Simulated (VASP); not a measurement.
Given:

```
Tm
1.0
    1.77739    -3.07854     0.00000
    1.77739     3.07854     0.00000
    0.00000     0.00000     5.50227
Tm
2
Cartesian
  1.77739   1.02618   1.37557
  1.77739  -1.02618   4.12670
```

These are PW91 GGA, VASP's PBE PAW potentials (set 64) (plane waves; VASP) values and carry that method's errors. Settings: 520 eV cut-off, 13×13×8 Γ-centred mesh, tetrahedra with Blöchl corrections, potentials Tm_3, no spin polarization, 13 bands per k-point (18 electrons fill the equivalent of 9), so the upper end of the empty states is cut off.

The 4f electrons are frozen in the core of the lanthanide potential, so 4f levels and their magnetism are missing.

### Question
Tabulate the total density of states (states/eV per cell) against energy (eV; zero at the valence-band maximum or, without a gap, the Fermi level).

### Answer

```
E (eV) | DOS (states/eV)
    -9.92 |  0.00
    -9.54 |  0.00
    -9.25 |  0.00
    -8.87 |  0.00
    -8.58 |  0.00
    -8.20 |  0.00
    -7.91 |  0.00
    -7.52 |  0.00
    -7.14 |  0.00
    -6.85 |  0.00
    -6.47 |  0.00
    -6.18 |  0.00
    -5.80 |  0.00
    -5.51 |  0.06
    -5.12 | # 0.17
    -4.84 | # 0.22
    -4.45 | ## 0.29
    -4.07 | ## 0.36
    -3.78 | ### 0.42
    -3.40 | #### 0.52
    -3.11 | #### 0.62
    -2.73 | ##### 0.81
    -2.44 | ####### 1.08
    -2.06 | ########## 1.50
    -1.67 | ########## 1.46
    -1.38 | ########### 1.63
    -1.00 | ############ 1.70
    -0.71 | ############ 1.76
    -0.33 | ################### 2.82
    -0.04 | ######################## 3.46
     0.34 | ############ 1.70
     0.63 | ########## 1.52
     1.01 | ############# 1.91
     1.40 | ############################## 4.40
     1.69 | ########################## 3.82
     2.07 | ####################### 3.43
     2.36 | ######################## 3.57
     2.74 | ####### 0.97
     3.03 | ### 0.39
     3.41 |  0.00
```
The fall to zero at the top of the table comes from the limited number of bands, not from a gap in the empty states; higher bands would add to the density there.

Within 2 eV below the Fermi level the largest weight inside VASP's projection spheres is Tm d, then Tm p.

The compound is Tm in the hcp structure. It was relaxed first.
